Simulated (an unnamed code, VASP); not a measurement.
# Cross-check of WS2 between VASP and the unnamed code, part 2 of 2

Wanted: the spread between two codes on one cell, functional and k mesh. The cell is taken from a series of runs on this material, whose earlier steps may have relaxed, scaled, displaced or heated it; both programs get it as it stands.

VASP 6.6.1 and the unnamed code.

So far: The starting structure; VASP: single point, HSE06.

**3. The unnamed code: single point, HSE06**

Level of this step: the unnamed code beside VASP: Kohn-Sham DFT, plane waves, HSE06 (unnamed code).

The unnamed code runs on its default PAW (the set named soft_2) files.

The same cell, functional and mesh now go to the unnamed code, which takes its cutoff from its data sets.

Contents of input.yaml:

```yaml
crystal:
  lattice:
    - [3.1568945706, 0.0, 0.0]
    - [-1.5784472853, 2.7339508952, 0.0]
    - [0.0, 0.0, 41.7]
  atoms:
    - { symbol: W, position: [0.3333333333, 0.6666666667, 0.4270641574] }
    - { symbol: S, position: [0.6666666667, 0.3333333333, 0.4648241863] }
    - { symbol: S, position: [0.6666666667, 0.3333333333, 0.3892596599] }
    - { symbol: W, position: [0.6666666667, 0.3333333333, 0.5729358426] }
    - { symbol: S, position: [0.3333333333, 0.6666666667, 0.6107403401] }
    - { symbol: S, position: [0.3333333333, 0.6666666667, 0.5351758137] }
  periodic: [true, true, false]
kpoints:
  mp_grid: { grid: [9, 9, 1] }
  band_path:
    path:
      - [0.0, 0.0, 0.0]
      - [0.5, 0.0, 0.0]
      - [0.3333333333, 0.3333333333, 0.0]
      - [0.1666666667, 0.1666666667, 0.0]
    npoints: 1
hamiltonian:
  xc: hse06
scf:
  occupations: { method: fixed }
  n_extra_bands: 6
output:
  eigenvalues: true
```

Launch:

```
$ dft run input.yaml --threads 3 --pin off --max-ram 92160MiB --backend cuda --events-out ev --progress --plain --runs-dir out --devices 1 --max-vram 13GiB
```

Numbers of over 12 decimals in the logs are rounded to 6 here.

What it wrote:

```text
scf.n_extra_bands = 6 over 26 filled bands (N_el = 52.0): the run solves 32 bands
GPUs: using 1 of 1 available (devices: 1).
Engine: dft, x86_64-unknown-linux-gnu
Pseudopotentials: kind: paw
Pseudopotential: W, paw, valence charge 14, recommended cutoff 420 eV (normal), W.paw
Pseudopotential: S, paw, valence charge 6, recommended cutoff 420 eV (normal), S.paw
Functional definition: HSE06
  parameter a = 0.25
  parameter omega = 0.11/bohr
  exchange = pbe_x - a*pbe_x_sr(omega) + a*exact_x_sr(omega)
  correlation = pbe_c
davidson cushion auto → on  (no smearing: the cushion is to keep the highest requested band from converging to the state above it; pin scf.eigensolver.cushion to override)
device memory: the entry about to start is reckoned to put 2.5 GiB on a device that reports 43.7 GiB free (of which the cap on the GPU budget leaves the run 13.0 GiB)
GPU FFT provider: cuFFT
GPU libraries: cuBLAS 13.8.2, cuFFT 12.4.0, cuSOLVER 12.3.4
Crystal: 6 atoms, lattice volume = 359.904 Å³
Basis set: ecut = 420 eV, 6919 PW (Γ)
Bands: 32, of which v1, the nominal top of the filled ones, is band 26 counted from 1 (25 counted from 0)
Symmetry: 12 space group operations
Space group: P-3m1 (ITA 164), of the structure as read, at distance tolerance 7.1e-5 Å
k-points: 12 of 81
Non-local potential: W, projectors of the file, l = 0: 3, l = 1: 2, l = 2: 2, l = 3: 1
Non-local potential: S, projectors of the file, l = 0: 2, l = 1: 2, l = 2: 2
PAW form: soft (Blöchl's): semilocal exchange-correlation on the pseudo side does not see the compensation charge
PAW frozen core: W, regenerated for the run's functional, and the local potential with it (the file was generated under x = pbe(κ = 0.804, μ = 0.219515), c = pbe(β = 0.066725))
PAW frozen core: S, regenerated for the run's functional, and the local potential with it (the file was generated under x = pbe(κ = 0.804, μ = 0.219515), c = pbe(β = 0.066725))
PAW one-centre angular grid: W, 590 points (default); XC on 64 Gauss nodes
PAW one-centre angular grid: S, 110 points (default); XC on 64 Gauss nodes
Initial density: superposition of atomic densities (neutral atoms: chi_scale 0, normalization atom), corrected by the library's trained network
Initial wavefunctions: pseudopotential atomic-orbital guess
GPU buffer pool allocated for 165888 grid points (all kernels)
GPU transforms: local potential and band sums: pruned to the plane-wave sphere, on 24×24×288
Functional: x = pbe(κ = 0.804, μ = 0.219515), c = pbe(β = 0.066725), warm-up for x = pbe(κ = 0.804, μ = 0.219515) + 0.25 (exact − pbe) at short range (hse, ω = 0.207870 Å⁻¹), c = pbe(β = 0.066725); HSE06 as pw.x's `hse` composes it (authors' and Libxc's form: `xc: wpbeh`)
SCF iter   1: F=—  HF=-24382.766396 eV  |F-HF|=—  |Δ(HF+E_count)|=         —  Δρ=3.23e-3  dr2=3.70e-2  ethr=1.77e-3  ⟨swp⟩=7.9  Hψ=2030  notcnv=0
preconditioner: auto → none  [insulator: Δε(μ)=1.432 eV  Ē_g=8.461 eV  n_scr=26 (ndim 8)  ℏωp=11.7 eV  f_vac=0.691]
SCF iter   2: F=—  HF=-24382.807451 eV  |F-HF|=—  |Δ(HF+E_count)|=   4.11e-2  Δρ=3.13e-3  dr2=3.44e-1  ethr=7.12e-5  ⟨swp⟩=5.3  Hψ=1354  notcnv=0  defer=1
SCF iter   3: F=—  HF=-24382.781214 eV  |F-HF|=—  |Δ(HF+E_count)|=   2.62e-2  Δρ=1.65e-3  dr2=6.16e-2  ethr=7.12e-5  ⟨swp⟩=4.8  Hψ=1121  notcnv=0  defer=1
SCF iter   4: F=—  HF=-24382.779334 eV  |F-HF|=—  |Δ(HF+E_count)|=   1.88e-3  Δρ=1.08e-3  dr2=9.68e-3  ethr=7.12e-5  ⟨swp⟩=3.1  Hψ=934  notcnv=0
iter 5 solved again at ethr=9.35e-7 eV; its pass at ethr=1.86e-5 eV (dr2=4.86e-4 eV) is discarded
SCF iter   5: F=—  HF=-24382.778851 eV  |F-HF|=—  |Δ(HF+E_count)|=   4.83e-4  Δρ=4.11e-4  dr2=3.87e-4  ethr=9.35e-7  ⟨swp⟩=4.2  Hψ=1967  notcnv=0
eigensolver tolerance schedule: the retry pair's looser diagonalisation over-reported the residual by 0.26 of it (diagonalisation noise at 0.27 of the residual, at the tolerance the schedule requests for it); recorded, not acted on — ethr = c·dr2/N_el stays at c = 1.0e-1
SCF iter   6: F=-24382.779257 eV  HF=-24382.779200 eV  |F-HF|=5.67e-5  |Δ(HF+E_count)|=   3.49e-4  Δρ=1.43e-4  dr2=2.65e-5  ethr=7.45e-7  ⟨swp⟩=3.2  Hψ=1010  notcnv=0
SCF 1 stopped early in 6 iterations: F = -24382.779257 eV  dr2 = 2.65e-5
  greatest PAW one-centre occupation: 0.999 electrons in one spin orbital (limit 2), on the W atom at site 3 (counted from 0), in its partial waves of l = 0
device memory: the entry about to start is reckoned to put 3.0 GiB (of the 3.2 GiB reckoned in all, the device holds 0.2 GiB already) on a device that reports 43.3 GiB free (of which the cap on the GPU budget leaves the run 12.8 GiB)
GPU FFT provider: cuFFT
GPU libraries: cuBLAS 13.8.2, cuFFT 12.4.0, cuSOLVER 12.3.4
Initial density: handed on by an earlier stage of this run
Initial wavefunctions: those handed on with the density
GPU buffer pool allocated for 165888 grid points (all kernels)
GPU transforms: local potential and band sums: pruned to the plane-wave sphere, on 24×24×288
Functional: x = pbe(κ = 0.804, μ = 0.219515) + 0.25 (exact − pbe) at short range (hse, ω = 0.207870 Å⁻¹), c = pbe(β = 0.066725); HSE06 as pw.x's `hse` composes it (authors' and Libxc's form: `xc: wpbeh`)
Exchange kernel: α = 0.2500, screened, ω = 0.2079 Å⁻¹, Wigner–Seitz truncation, v(0) = 1046.9238 eV·Å³, q-mesh 9×9×1, nearest image of the exchange supercell L = 28.41 Å, pair-density grid 15×15×192, without the augmentation charges, whose exchange is taken in its separable form by FFT convolution over the k-point mesh (sized by the pseudopotential files, 20×20×288 at the most), smooth part of the exact exchange by density-matrix convolution in up to 12.72 GiB of GPU memory as planned if the GPU has room (build and FFT work areas not counted)
Frozen-core exchange: fock
SCF iter   1: F=—  HF=-24386.885357 eV  |F-HF|=—  |Δ(HF+E_count)|=         —  Δρ=3.73e-3  dr2=8.55e-2  ethr=5.10e-7  ⟨swp⟩=8.4  Hψ=2355  notcnv=0
preconditioner: auto → none  [insulator: Δε(μ)=1.998 eV  Ē_g=9.881 eV  n_scr=26 (ndim 8)  ℏωp=11.7 eV  f_vac=0.691]
SCF iter   2: F=—  HF=-24386.883069 eV  |F-HF|=—  |Δ(HF+E_count)|=   2.29e-3  Δρ=2.88e-3  dr2=1.31e-1  ethr=5.10e-7  ⟨swp⟩=7.2  Hψ=2005  notcnv=0
SCF iter   3: F=—  HF=-24386.862064 eV  |F-HF|=—  |Δ(HF+E_count)|=   2.10e-2  Δρ=1.03e-3  dr2=5.73e-3  ethr=5.10e-7  ⟨swp⟩=6.1  Hψ=1692  notcnv=0  defer=1
SCF iter   4: F=—  HF=-24386.874213 eV  |F-HF|=—  |Δ(HF+E_count)|=   1.21e-2  Δρ=6.76e-4  dr2=1.84e-3  ethr=5.10e-7  ⟨swp⟩=4.6  Hψ=1447  notcnv=0
SCF iter   5: F=—  HF=-24386.873775 eV  |F-HF|=—  |Δ(HF+E_count)|=   4.38e-4  Δρ=2.54e-4  dr2=1.63e-4  ethr=5.10e-7  ⟨swp⟩=4.0  Hψ=1291  notcnv=0
SCF iter   6: F=—  HF=-24386.874194 eV  |F-HF|=—  |Δ(HF+E_count)|=   4.19e-4  Δρ=1.08e-4  dr2=1.72e-4  ethr=2.35e-7  ⟨swp⟩=4.0  Hψ=1121  notcnv=0
SCF iter   7: F=—  HF=-24386.874172 eV  |F-HF|=—  |Δ(HF+E_count)|=   2.20e-5  Δρ=2.28e-5  dr2=1.86e-5  ethr=2.35e-7  ⟨swp⟩=2.9  Hψ=882  notcnv=0
SCF iter   8: F=-24386.874170 eV  HF=-24386.874170 eV  |F-HF|=1.48e-7  |Δ(HF+E_count)|=   1.55e-6  Δρ=5.98e-6  dr2=2.42e-6  ethr=3.17e-8  ⟨swp⟩=4.0  Hψ=1006  notcnv=0
SCF 2 stopped early in 8 iterations: F = -24386.874170 eV  dr2 = 2.42e-6
hybrid outer 1: dexx = +1.590e-2 eV, tail = 2.02e-5 eV
GPU FFT provider: cuFFT
GPU libraries: cuBLAS 13.8.2, cuFFT 12.4.0, cuSOLVER 12.3.4
GPU buffer pool allocated for 165888 grid points (all kernels)
GPU transforms: local potential and band sums: pruned to the plane-wave sphere, on 24×24×288
Exchange kernel: α = 0.2500, screened, ω = 0.2079 Å⁻¹, Wigner–Seitz truncation, v(0) = 1046.9238 eV·Å³, q-mesh 9×9×1, nearest image of the exchange supercell L = 28.41 Å, pair-density grid 15×15×192, without the augmentation charges, whose exchange is taken in its separable form by FFT convolution over the k-point mesh (sized by the pseudopotential files, 20×20×288 at the most), smooth part of the exact exchange by density-matrix convolution in up to 12.72 GiB of GPU memory as planned if the GPU has room (build and FFT work areas not counted)
Frozen-core exchange: fock
SCF iter   1: F=—  HF=-24386.874115 eV  |F-HF|=—  |Δ(HF+E_count)|=         —  Δρ=2.90e-5  dr2=4.28e-6  ethr=1.94e-7  ⟨swp⟩=3.0  Hψ=1008  notcnv=0
preconditioner: auto → none  [insulator: Δε(μ)=2.000 eV  Ē_g=9.825 eV  n_scr=26 (ndim 8)  ℏωp=11.7 eV  f_vac=0.692]
SCF iter   2: F=—  HF=-24386.874114 eV  |F-HF|=—  |Δ(HF+E_count)|=   6.85e-7  Δρ=1.08e-5  dr2=2.04e-6  ethr=8.02e-9  ⟨swp⟩=4.0  Hψ=1047  notcnv=0
iter 3 solved again at ethr=1.72e-11 eV; its pass at ethr=3.70e-9 eV (dr2=8.97e-9 eV) is discarded
SCF iter   3: F=-24386.874114 eV  HF=-24386.874114 eV  |F-HF|=4.02e-9  |Δ(HF+E_count)|=   2.29e-7  Δρ=2.49e-6  dr2=9.24e-8  ethr=1.72e-11  ⟨swp⟩=5.2  Hψ=2344  notcnv=0
SCF 3 converged in 3 iterations: F = -24386.874114 eV  dr2 = 9.24e-8
  greatest PAW one-centre occupation: 0.998 electrons in one spin orbital (limit 2), on the W atom at site 3 (counted from 0), in its partial waves of l = 0
hybrid outer 2: dexx = +9.003e-7 eV, tail = 1.94e-7 eV, Δε = 2.99e-3 eV (about 2.89e-4 eV left of the loop's levels)
device memory: the entry about to start is reckoned to put 1.5 GiB on a device that reports 54.4 GiB free (of which the cap on the GPU budget leaves the run 13.0 GiB)
NSCF: frozen V_eff on 4 k-points
hybrid SCF converged: 2 outer / 11 inner (+6 warm-up), last move |dexx| = 9.00e-7 eV, tail = 1.94e-7 eV
Stability not checked: this state was not tested for a lower state beside it, because the functional holds exact exchange (a hybrid, or Hartree-Fock), whose exchange loop this test does not read (fock_operator; see scf.lower_state_search)
Free energy (F): -24386.874115 eV
Frozen-core exchange: fock
Harris-Foulkes:  -24386.874115 eV  (|F-HF|=4.02e-9)
Internal energy: -24386.874115 eV  (E = F + TS)
E sigma→0 (E₀):  -24386.874115 eV
Fermi energy:    -5.669806 eV
--- Per-component energies (eV) ---
  E_band       = -1336.126653
  E_kinetic    = 1328.631882
  E_local      = -192045.489599  (includes V_loc(G=0)·N_el)
  E_nonlocal   = 115.827380
  E_hartree    = 95224.296347
  E_xc         = -737.970954
  E_vxc        = -661.945642  (∫ρ·V_xc dr)
  E_exx        = -126.650298  (= α·E_x^exact, valence–valence)
  E_paw        = -19587.460799  (= ΣΔE_a)
  E_vpaw       = -268.450879  (= ΣTr[D̂ρ^β])
  E_aug_tail   = -0.000123  (compensation charges beyond the density's cutoff)
  E_ewald      = 91448.161119
  E_core_change = -6.219070  (= ΣΔE_core)
  E_smearing   = -0.000000  (= −TS)
  E_closure    = 0.000000  (closes the sum)
  Σ components = -24386.874115   (vs F -24386.874115, Δ=-1.09e-11)
--- Band table (eV; the first three rows and the last of 12) ---
  k-point 0: bands = [... 22 lower, -7.8692, -7.8692, -6.4776, -5.6698, -2.4562, -2.4562, -2.4252, -2.4252, ... 2 higher]
  k-point 1: bands = [... 22 lower, -7.8762, -7.5168, -6.5436, -6.0085, -2.8317, -2.7017, -2.6074, -2.5695, ... 2 higher]
  k-point 2: bands = [... 22 lower, -8.2030, -7.7780, -6.9893, -6.9101, -3.3698, -2.9170, -2.9149, -2.7609, ... 2 higher]
  k-point 11: bands = [... 22 lower, -8.9229, -8.9229, -6.1682, -6.0392, -3.6698, -3.6698, -2.4311, -1.6824, ... 2 higher]
  the weakly bound empty levels are not read free of the cell's end (exact_exchange)
```

The job ended after 48 s (1 × NVIDIA H100 80GB HBM3 (shared by up to 6 runs) with 3 threads of AMD EPYC 7R13 (Zen 3), shared host; peak memory 1.9 GiB).

The column dr2 measures how far the density is from self-consistency, as an energy; F and HF (Harris–Foulkes) agree once it is small.

**4. Differences**

Known differences besides the potentials themselves: exact exchange at q = 0 is treated differently, which shows on coarse meshes; VASP keeps PBE cores, the unnamed code makes them for the functional; fixed occupations in the unnamed code, narrow Gaussian smearing in VASP; the unnamed code cuts the interaction across the vacuum, VASP repeats the sheet with a dipole correction (LDIPOL); the data sets hold 52 valence electrons in the unnamed code (on its default PAW (the set named soft_2) files) and 36 in VASP; the cutoff is 420 eV in the unnamed code and 400 eV in VASP; VASP takes a coarser grid for exact exchange (PRECFOCK = Fast). Total energies have different zeros and are not compared.

The two programs side by side:

| quantity | unnamed code | VASP | difference |
| --- | --- | --- | --- |
| gap on the k mesh (eV) | 2.000 | 2.027 | -0.027 |

A gap on the mesh is an upper bound, since the band edges may lie between its points; neither run holds spin-orbit coupling, which can move the band edges of a compound of W. Where the cell holds vacuum, a pressure given here is an average over it and none of the material.

**5. Outcome**

```json
{
  "difference in gap on the k mesh (single point, HSE06)": "-0.027 eV"
}
```

**Reading.** The difference in gap on the k mesh is -0.027 eV (single point, HSE06), within the 0.08 eV picked in this series as the mark of a large difference. The data sets hold unlike numbers of valence electrons (52 in the unnamed code and 36 in VASP), so part of the differences may come from the potentials. How closely two codes agree says nothing of how well the functional describes the real material.

[Lines on the potential files, build, host, timing and source positions are cut from VASP's logs without a mark.]

[Logs are printed without paths, hosts, clocks, repeated set-up lines and the standing remarks that a program may print on its own settings, such as how far it seeks lower states.]

[Hosts, paths, dates, database ids (printed as entryN), source tags and the programs' standing remarks are cut or masked in the printed files.]

[VASP runs that did not converge can be left out without a line of their own.]
